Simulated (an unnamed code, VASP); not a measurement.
# SiTe2: VASP beside the unnamed code

One calculation is typed for both programs; each brings its own data sets. How far apart do they land? Of the first pair: The structure shown is the start of the unnamed-code relaxation below; VASP solves that cell, so the two are compared at the walk's first step.

Calculated with the unnamed code; plane waves, with VASP 6.6.1 beside it; PBE.

### Step 1. Starting point

The cell holds 3 atoms: 1 Si and 2 Te. Cell: a = 3.578 Å, b = 3.551 Å, c = 31.000 Å, α = 90.0°, β = 90.0°, γ = 120.2°. Vacuum lies along c.

### Step 2. The unnamed code: relaxation, PBE

The unnamed code runs on its PAW soft_1 files.

The two programs are compared at the cell with which this relaxation starts, whose forces are those of its first step.

Contents of input.yaml:

```yaml
crystal:
  lattice:
    - [3.57804124, 0.0, 0.0]
    - [-1.78902062, 3.0676878635, 0.0]
    - [0.0, 0.0, 31.0]
  atoms:
    - { symbol: Si, position: [0.3333333333, 0.6666666667, 0.3225806452] }
    - { symbol: Te, position: [0.6666666667, 0.3333333333, 0.3839858092] }
    - { symbol: Te, position: [0.6666666667, 0.3333333333, 0.2611754812] }
  periodic: [true, true, false]
kpoints:
  mp_grid: { grid: [15, 15, 1] }
hamiltonian:
  xc: pbe
  pseudopotentials: { kind: paw, paw: { folder: soft_1 } }
scf:
  occupations: { method: methfessel_paxton, width: 0.2 }
output:
  forces: true
  stress: true
  eigenvalues: true
relax:
  adjacent_minimum: "off"
  f_tol: 0.001
  max_steps: 60
```

On the command line:

```sh
$ dft run input.yaml --threads 4 --pin off --max-ram 16384MiB --backend cpu --events-out ev --progress --plain --runs-dir out
```

Numbers of over 12 decimals in the logs are rounded to 6 here.

The log of the run:

```text
Warning: output.stress: scf.convergence.dr2_threshold = 1e-9 eV (the default of a walk held to its f_tol) is looser than the 3e-10 eV advised for a printed stress (1e-10 eV for each atom of the cell: 3). What an SCF threshold leaves in a stress goes as its square root, and in the free energy as the threshold itself, and one threshold admits the most on a small cell: [figures from the program's tests cut] Every solve  [...]
Engine: dft, aarch64-unknown-linux-gnu
Pseudopotentials: kind: paw
Pseudopotential: Si, paw, valence charge 4, recommended cutoff 420 eV (normal), soft_1/Si.paw
Pseudopotential: Te, paw, valence charge 16, recommended cutoff 420 eV (normal), soft_1/Te.paw
Functional definition: PBE
  parameter kappa = 0.804
  parameter beta = 0.066725
  exchange = pbe_x(kappa = kappa, mu = beta*pi^2/3)
  correlation = pbe_c(beta = beta)
Crystal: 3 atoms, lattice volume = 340.266 Å³
Basis set: ecut = 420 eV, 6561 PW (Γ), exchange–correlation on 48×48×432 points (8 copies of the dense FFT grid, shifted against one another)
Bands: 22, of which v1, the nominal top of the filled ones, is band 18 counted from 1 (17 counted from 0)
Symmetry: 4 space group operations
Space group: Amm2 (ITA 38), of the structure as read, at distance tolerance 7.0e-5 Å
k-points: 64 of 225 (time reversal used)
Non-local potential: Si, projectors of the file, l = 0: 2, l = 1: 2, l = 2: 1
Non-local potential: Te, projectors of the file, l = 0: 2, l = 1: 2, l = 2: 2, l = 3: 1
PAW form: soft (Blöchl's): semilocal exchange-correlation on the pseudo side does not see the compensation charge
PAW one-centre angular grid: Si, 110 points (default); XC on 64 Gauss nodes
PAW one-centre angular grid: Te, 590 points (default); XC on 64 Gauss nodes
Initial density: superposition of atomic densities (neutral atoms: chi_scale 0, normalization atom)
Initial wavefunctions: pseudopotential atomic-orbital guess
Functional: x = pbe(κ = 0.804, μ = 0.219515), c = pbe(β = 0.066725)
iter 1 solved again at ethr=1.75e-3 eV; its pass at ethr=3.10e-3 eV (dr2=6.29e-1 eV) is discarded
SCF iter   1: F=—  HF=-14595.136171 eV  |F-HF|=—  |Δ(HF+E_count)|=         —  Δρ=8.56e-3  dr2=6.55e-1  ethr=1.75e-3  ⟨swp⟩=1.4  Hψ=13148  notcnv=0
preconditioner: auto → LDOS  [metal: Δε(μ)=0.012 eV  Ē_g=8.011 eV  σ=0.200 eV  W_gap=0.05  n_scr=18 (ndim 8)  ℏωp=8.1 eV  f_vac=0.732  D(μ)=1.49/eV (n_scr^D=8)  β→1.0]
SCF iter   2: F=—  HF=-14595.074394 eV  |F-HF|=—  |Δ(HF+E_count)|=   6.18e-2  S|Δr|=    0.00e0  Δρ=3.71e-3  dr2=2.69e-1  ethr=1.75e-3  ⟨swp⟩=4.5  Hψ=3410  notcnv=0  defer=4
SCF iter   3: F=—  HF=-14595.034755 eV  |F-HF|=—  |Δ(HF+E_count)|=   3.96e-2  S|Δr|=    0.00e0  Δρ=1.26e-3  dr2=1.41e-2  ethr=7.48e-4  ⟨swp⟩=3.4  Hψ=3316  notcnv=0  defer=8
SCF iter   4: F=—  HF=-14595.032410 eV  |F-HF|=—  |Δ(HF+E_count)|=   2.35e-3  S|Δr|=    0.00e0  Δρ=1.93e-4  dr2=1.50e-4  ethr=3.91e-5  ⟨swp⟩=3.8  Hψ=2991  notcnv=0  defer=8
SCF iter   5: F=—  HF=-14595.032502 eV  |F-HF|=—  |Δ(HF+E_count)|=   9.18e-5  S|Δr|=    0.00e0  Δρ=3.61e-5  dr2=2.55e-6  ethr=4.16e-7  ⟨swp⟩=3.7  Hψ=3138  notcnv=0  defer=8
SCF iter   6: F=—  HF=-14595.032544 eV  |F-HF|=—  |Δ(HF+E_count)|=   4.24e-5  S|Δr|=    0.00e0  Δρ=6.76e-6  dr2=2.16e-7  ethr=7.08e-9  ⟨swp⟩=3.4  Hψ=3262  notcnv=0  defer=7
iter 7 did not close the SCF: its close was put off until two iterations running show no level that it waits for move by more than its bar (scf_convergence_deferred on its scf_iter line)
SCF iter   7: F=-14595.032544 eV  HF=-14595.032544 eV  |F-HF|=3.15e-8  |Δ(HF+E_count)|=   1.36e-7  S|Δr|=    0.00e0  Δρ=1.31e-6  dr2=6.44e-9  ethr=2.78e-10  ⟨swp⟩=14.1  Hψ=9438  notcnv=0
iter 8 did not close the SCF: its close was put off until two iterations running show no level that it waits for move by more than its bar (scf_convergence_deferred on its scf_iter line)
SCF iter   8: F=-14595.032544 eV  HF=-14595.032544 eV  |F-HF|=3.65e-9  |Δ(HF+E_count)|=   3.09e-8  S|Δr|=    0.00e0  Δρ=3.33e-7  dr2=4.31e-10  ethr=1.79e-11  ⟨swp⟩=3.1  Hψ=5102  notcnv=0
SCF iter   9: F=-14595.032544 eV  HF=-14595.032544 eV  |F-HF|=1.11e-9  |Δ(HF+E_count)|=   2.70e-9  S|Δr|=    0.00e0  Δρ=8.17e-8  dr2=2.72e-11  ethr=1.20e-12  ⟨swp⟩=3.0  Hψ=5321  notcnv=0
SCF 1 converged in 9 iterations: F = -14595.032544 eV  dr2 = 2.72e-11
  greatest PAW one-centre occupation: 0.998 electrons in one spin orbital (limit 2), on the Te atom at site 2 (counted from 0), in its partial waves of l = 2
relax step   1: F+E_penalty+E_count = -14595.03254446 eV  Δ(F+E_penalty+E_count) = +0.000e0 eV  max|allowed force component| = 4.418e-2 eV/Å  Δτ_max = 0.0000 Å  (9 SCF iters, dr2 threshold 1.00e-7 eV, accepted)
[...]
relax step   2: F+E_penalty+E_count = -14595.03298725 eV  Δ(F+E_penalty+E_count) = -4.428e-4 eV  max|allowed force component| = 2.344e-2 eV/Å  Δτ_max = 0.0125 Å  (5 SCF iters, dr2 threshold 1.22e-7 eV, accepted)
[...]
relax step   3: F+E_penalty+E_count = -14595.03312591 eV  Δ(F+E_penalty+E_count) = -1.387e-4 eV  max|allowed force component| = 1.498e-2 eV/Å  Δτ_max = 0.0036 Å  (4 SCF iters, dr2 threshold 3.43e-8 eV, accepted)
[...]
relax step   4: F+E_penalty+E_count = -14595.03318512 eV  Δ(F+E_penalty+E_count) = -5.921e-5 eV  max|allowed force component| = 2.775e-4 eV/Å  Δτ_max = 0.0049 Å  (4 SCF iters, dr2 threshold 6.32e-8 eV, accepted)
[...]
relax step   5: F+E_penalty+E_count = -14595.03318513 eV  Δ(F+E_penalty+E_count) = -1.029e-8 eV  max|allowed force component| = 2.425e-4 eV/Å  Δτ_max = 0.0000 Å  (3 SCF iters, accepted)
SCF converged after 3 iterations
Stability not checked: this state was not tested for a lower state beside it, because cold or Methfessel-Paxton smearing, or corrected tetrahedra, fill the levels in a way that the test cannot read (fill_not_monotonic; see scf.lower_state_search)
Free energy (F): -14595.033185 eV
Harris-Foulkes:  -14595.033185 eV  (|F-HF|=4.42e-9)
Internal energy: -14595.030483 eV  (E = F + TS)
E sigma→0 (E₀):  -14595.032510 eV
Entropy (-TS):   -0.002702 eV (-0.901 meV/atom)
Fermi energy:    -4.785784 eV
--- Per-component energies (eV) ---
  E_band       = -990.766172
  E_kinetic    = 383.019202
  E_local      = -63040.060153  (includes V_loc(G=0)·N_el)
  E_nonlocal   = 152.442592
  E_hartree    = 31276.804346
  E_xc         = -301.066073
  E_vxc        = -251.008418  (∫ρ·V_xc dr)
  E_paw        = -9850.933016  (= ΣΔE_a)
  E_vpaw       = -788.768055  (= ΣTr[D̂ρ^β])
  E_aug_tail   = 0.000219  (compensation charges beyond the density's cutoff)
  E_ewald      = 26784.762399
  E_smearing   = -0.002702  (= −TS)
  E_closure    = 0.000000  (closes the sum)
  Σ components = -14595.033185   (vs F -14595.033185, Δ=0.00e0)
--- Forces (eV/Å), atoms counted from 1 ---
  atom   1  Si    -0.00000000    -0.00024272    -0.00000000
  atom   2  Te     0.00000000     0.00012110     0.00004708
  atom   3  Te     0.00000000     0.00012110    -0.00004708
  max |Σ_I F_I| component: 5.29e-7 eV/Å
--- 2D stress c σ (N/m, compression-positive) ---
        0.430179      -0.000000       0.000000
       -0.000000       0.265319       0.000000
        0.000000       0.000000       0.000000
  P = ½ c Tr σ = 0.3477 N/m
--- Band table (eV; the first three rows and the last of 64) ---
  k-point 0: bands = [... 14 lower, -4.2618, -4.1209, -3.6170, -3.0994, -2.9981, -1.2074 (-1.2074°), -1.1836, -0.8201]
  k-point 1: bands = [... 14 lower, -4.8967, -4.4346, -3.5314, -3.2933, -3.2179, -1.4121 (-1.4121°), -1.0557, -0.6899]
  k-point 2: bands = [... 14 lower, -6.1183, -4.8370, -4.6538, -3.5220, -3.1675, -1.8708, -0.7603, -0.4619]
  k-point 63: bands = [... 14 lower, -8.8103, -8.2375, -6.6483, -5.8311, -4.7451, -2.6501, -0.7593, -0.5682]
  ° read free of the cell's end (the report's vacuum.weakly_bound_levels)
--- Relaxed structure (5 steps of the walk, 5 accepted, 0 SCFs on fresh bases) ---
  F+E_penalty+E_count = -14595.03318513 eV   max|allowed force component| = 2.425e-4 eV/Å
  cell:  # Å, volume = 340.2657 Å³
    - [3.57804124, 0.0, 0.0]
    - [-1.78902062, 3.0676878635, 0.0]
    - [0.0, 0.0, 31.0]
  atoms:
    - { symbol: Si, position: [0.331503, 0.663006, 0.3225806452] }
    - { symbol: Te, position: [0.667582, 0.335164, 0.384244] }
    - { symbol: Te, position: [0.667582, 0.335164, 0.260917] }
```

Run time: 52 s. Hardware: 4 threads of Arm Neoverse V2, shared host; peak memory 0.86 GiB.

In the SCF lines HF is the Harris–Foulkes energy and dr2 the Hartree energy of the density residual, in eV; the loop may stop once dr2 is under the threshold and the program's other checks hold. Hψ counts applications of the Hamiltonian.

### Step 3. VASP: single point, PBE, start cell, pair 1

The same cell, functional, mesh and smearing now go to VASP, with its own data sets.

Lines of VASP's logs that name or quote its potential files are left out.

Contents of INCAR:

```
SYSTEM = SiTe2
PREC = Accurate
ENCUT = 400
EDIFF = 1E-06
NELM = 120
ISMEAR = 1
SIGMA = 0.2
LREAL = .FALSE.
ALGO = Normal
GGA = PE
NBANDS = 14
LORBIT = 11
LWAVE = .FALSE.
LCHARG = .FALSE.
ISIF = 2
LDIPOL = .TRUE.
IDIPOL = 3
DIPOL = 0.5 0.5 0.323
LVHAR = .TRUE.
LASPH = .TRUE.
GGA_COMPAT = .FALSE.
NELMDL = -8
KPAR = 2
```

Contents of POSCAR:

```
SiTe2
1.0
    3.5780412400      0.0000000000      0.0000000000
   -1.7890206200      3.0676878635      0.0000000000
    0.0000000000      0.0000000000     31.0000000000
Si Te
1 2
Direct
    0.3333332938      0.6666665877      0.3225806452
    0.6666667284      0.3333334568      0.3839858065
    0.6666667284      0.3333334568      0.2611754839
```

Contents of KPOINTS:

```
Automatic mesh
0
Gamma
15 15 1
0 0 0
```

Potentials, in the order of the species: Si and Te (PBE family, release 64).

On the command line:

```sh
$ mpirun -np 2 vasp_std
```

The log of the run:

```text
[banner, memory and clock lines left out]
running    2 mpi-ranks, on    1 nodes
 distrk:  each k-point on    1 cores,    2 groups
 distr:  one band on    1 cores,    1 groups

 POSCAR found type information on POSCAR SiTe
 POSCAR found :  2 types and       3 ions
 LDA part: xc-table for (Slater+PW92), standard interpolation
 POSCAR, INCAR and KPOINTS ok, starting setup
 FFT: planning ... GRIDC
 FFT: planning ... GRID_SOFT
 FFT: planning ... GRID
 WAVECAR not read
 entering main loop
       N       E                     dE             d eps       ncg     rms          rms(c)
DAV:   1     0.956602560330E+02    0.95660E+02   -0.39152E+03  1792   0.623E+02
DAV:   2    -0.197144272461E+01   -0.97632E+02   -0.90420E+02  2960   0.119E+02
DAV:   3    -0.106690743311E+02   -0.86976E+01   -0.85532E+01  2394   0.440E+01
DAV:   4    -0.109119271330E+02   -0.24285E+00   -0.24237E+00  2468   0.923E+00
DAV:   5    -0.109202719476E+02   -0.83448E-02   -0.83444E-02  2842   0.178E+00
DAV:   6    -0.109203679882E+02   -0.96041E-04   -0.96040E-04  2556   0.153E-01
DAV:   7    -0.109203725402E+02   -0.45520E-05   -0.45520E-05  2898   0.305E-02
DAV:   8    -0.109203726338E+02   -0.93549E-07   -0.93358E-07  2116   0.338E-03    0.879E+00
DAV:   9    -0.108317236509E+02    0.88649E-01   -0.11460E-01  2242   0.252E+00    0.486E+00
DAV:  10    -0.108208047958E+02    0.10919E-01   -0.45151E-02  2472   0.120E+00    0.742E-01
DAV:  11    -0.108203726675E+02    0.43213E-03   -0.30949E-03  2484   0.351E-01    0.279E-01
DAV:  12    -0.108198860402E+02    0.48663E-03   -0.64265E-04  2406   0.145E-01    0.101E-01
DAV:  13    -0.108198369371E+02    0.49103E-04   -0.57172E-05  2546   0.504E-02    0.201E-02
DAV:  14    -0.108198245284E+02    0.12409E-04   -0.69642E-05  2374   0.367E-02    0.274E-02
DAV:  15    -0.108199140841E+02   -0.89556E-04   -0.17814E-05  1948   0.216E-02    0.688E-03
DAV:  16    -0.108200038325E+02   -0.89748E-04   -0.28691E-05  2020   0.214E-02    0.608E-03
DAV:  17    -0.108200590448E+02   -0.55212E-04   -0.16273E-06  2196   0.746E-03    0.291E-03
DAV:  18    -0.108201196929E+02   -0.60648E-04   -0.57061E-06  2098   0.787E-03    0.324E-03
DAV:  19    -0.108201365271E+02   -0.16834E-04   -0.24134E-07  1916   0.223E-03    0.111E-03
DAV:  20    -0.108201469650E+02   -0.10438E-04   -0.32609E-07  1632   0.187E-03    0.113E-03
DAV:  21    -0.108201536628E+02   -0.66977E-05   -0.24775E-07  1740   0.141E-03    0.328E-04
DAV:  22    -0.108201542059E+02   -0.54309E-06   -0.22451E-08  1938   0.463E-04
   1 F= -.10820154E+02 E0= -.10819248E+02  d E =-.271864E-02
```

Hardware: 2 MPI ranks of AMD EPYC 9R45 (Zen 5), shared host.

OUTCAR, selected parts (step 3):

```text
ion  position               nearest neighbor table
   1  0.333  0.667  0.323-   2 2.79   3 2.79   2 2.81   3 2.81   2 2.81   3 2.81
   2  0.667  0.333  0.384-   1 2.79   1 2.81   1 2.81
   3  0.667  0.333  0.261-   1 2.79   1 2.81   1 2.81

  LATTYP: Found a base centered orthorhombic cell.
 ALAT       =     3.5780412400
 B/A-ratio  =     1.7147302995
 C/A-ratio  =     8.6639582723

 Subroutine GETGRP returns: Found  4 space group operations
 (whereof  2 operations were pure point group operations)

The static configuration has the point symmetry C_1h.
 The point group associated with its full space group is C_2v.

 Found     64 irreducible k-points:

   k-points           NKPTS =     64   k-points in BZ     NKDIM =     64   number of bands    NBANDS=     14

   dimension x,y,z NGX =    24 NGY =   24 NGZ =  210
   dimension x,y,z NGXF=    48 NGYF=   48 NGZF=  420

   ENCUT  =  400.0 eV  29.40 Ry    5.42 a.u.   5.83  5.79 50.55*2*pi/ulx,y,z

   NELECT =      16.0000    total number of electrons

 k-points in reciprocal lattice and weights: Automatic mesh
   0.00000000  0.00000000  0.00000000       0.004
   0.06666667  0.00000000  0.00000000       0.018
   0.13333333 -0.00000000  0.00000000       0.018
   0.20000000 -0.00000000  0.00000000       0.018
   0.26666667 -0.00000000  0.00000000       0.018
   0.33333333  0.00000000  0.00000000       0.018
   0.40000000 -0.00000000  0.00000000       0.018
   0.46666667 -0.00000000  0.00000000       0.018
   0.00000000  0.06666667  0.00000000       0.009
[...]
0.00000000  0.46666667  0.00000000       0.009
   0.06666667  0.46666667  0.00000000       0.009

 dipolmoment           0.000000      0.000000      0.000007 electrons x Angstroem

 average (electrostatic) potential at core
       1 -91.9816       2 -96.6077       3 -96.6077

 E-fermi :  -2.1039

 k-point     1 :       0.0000    0.0000    0.0000
  band No.  band energies     occupation
      1     -15.4706      2.00000
      2     -14.3028      2.00000
      3      -9.2235      2.00000
      4      -5.1949      2.00000
      5      -1.5726     -0.00112
      6      -1.4966     -0.00015
      7      -0.9003     -0.00000
      8      -0.4048     -0.00000
      9      -0.3282     -0.00000
    ...

 k-point     2 :       0.0667    0.0000    0.0000
  band No.  band energies     occupation
      1     -15.4097      2.00000
      2     -14.2465      2.00000
      3      -9.1770      2.00000
      4      -5.1426      2.00000
      5      -2.3229      2.06477
      6      -1.6833     -0.01130
      7      -0.9228     -0.00000
      8      -0.5764     -0.00000
      9      -0.4595     -0.00000
     10       1.2526     -0.00000
    ...

 k-point     3 :       0.1333   -0.0000    0.0000
  band No.  band energies     occupation
    ...
      3      -9.0459      2.00000
      4      -4.9949      2.00000
      5      -3.5501      2.00000
      6      -2.0773      0.77648
      7      -2.0438      0.51586
      8      -0.7533     -0.00000
      9      -0.4303     -0.00000
     10       0.8276     -0.00000
     11       1.9603      0.00000
     12       2.2504      0.00000
    ...

  Total        0.2993915      0.3012302      0.1827661      0.0000000      0.0000000      0.0000000
  in kB        1.4097169      1.4183742      0.8605734      0.0000000      0.0000000      0.0000000
  external PRESSURE =       1.2295548 kB  Pullay stress =       0.0000000 kB

  energy-cutoff  :      400.00
  volume of cell :      340.27
      direct lattice vectors                 reciprocal lattice vectors
     3.578041240  0.000000000  0.000000000     0.279482525  0.162989203  0.000000000
    -1.789020620  3.067687863  0.000000000     0.000000000  0.325978406  0.000000000
     0.000000000  0.000000000 31.000000000     0.000000000  0.000000000  0.032258065

 POSITION                                       TOTAL-FORCE (eV/Angst)
 -----------------------------------------------------------------------------------
     -0.00000      2.04513     10.00000         0.000000     -0.034775      0.000000
      1.78902      1.02256     11.90356        -0.000000      0.017387      0.051251
      1.78902      1.02256      8.09644        -0.000000      0.017387     -0.051251
 -----------------------------------------------------------------------------------
    total drift:                                0.000000     -0.000001      0.000061

  FREE ENERGIE OF THE ION-ELECTRON SYSTEM (eV)
  ---------------------------------------------------
  free  energy   TOTEN  =       -10.8201542059 eV

  energy  without entropy=      -10.8174355631  energy(sigma->0) =      -10.81924799

 vacuum level on the upper side and lower side of the slab         2.699         2.699

 total charge
# of ion       s       p       d       tot
------------------------------------------
    1        0.862   0.655   0.000   1.518
    2        1.410   1.857   0.047   3.313
    3        1.410   1.857   0.047   3.313
--------------------------------------------------
tot          3.681   4.369   0.093   8.144

[... 3 further parts left out ...]
```

The run ends at a pressure of 0.12 GPa, with forces up to 0.054 eV/Å.

### Step 4. Side by side

Known differences besides the potentials themselves: the unnamed code cuts the interaction across the vacuum, VASP repeats the sheet with a dipole correction (LDIPOL); the data sets hold 36 valence electrons in the unnamed code (on its PAW soft_1 files) and 16 in VASP; the cutoff is 420 eV in the unnamed code and 400 eV in VASP. Total energies have different zeros and are not compared.

Forces (eV/Å; atoms numbered as in POSCAR):

```csv
atom,"unnamed code x, y, z","VASP x, y, z"
Si1,"0.000, -0.035, 0.000","0.000, -0.035, 0.000"
Te2,"0.000, 0.017, 0.044","0.000, 0.017, 0.051"
Te3,"0.000, 0.017, -0.044","0.000, 0.017, -0.051"
```

The forces differ by 3.3 meV/Å r.m.s., which is 11.9 % of the r.m.s. force of 0.028 eV/Å (both taken over all components). Where the cell holds vacuum, a pressure given here is an average over it and none of the material.

### Step 5. The unnamed code: relaxation, PBE

This run makes the geometry at which the two programs are then compared.

The structure compared here is the end of the unnamed-code relaxation.

This is the run of step 2 again, met here at its other cell.

(Part 1 of 2 ends here.)

[Lines on the potential files, build, host, timing and source positions are cut from VASP's logs without a mark.]

[Logs are printed without paths, hosts, clocks, repeated set-up lines and the standing remarks that a program may print on its own settings, such as how far it seeks lower states.]

[Hosts, paths, dates, database ids (printed as entryN), source tags and the programs' standing remarks are cut or masked in the printed files.]

[VASP runs that did not converge can be left out without a line of their own.]
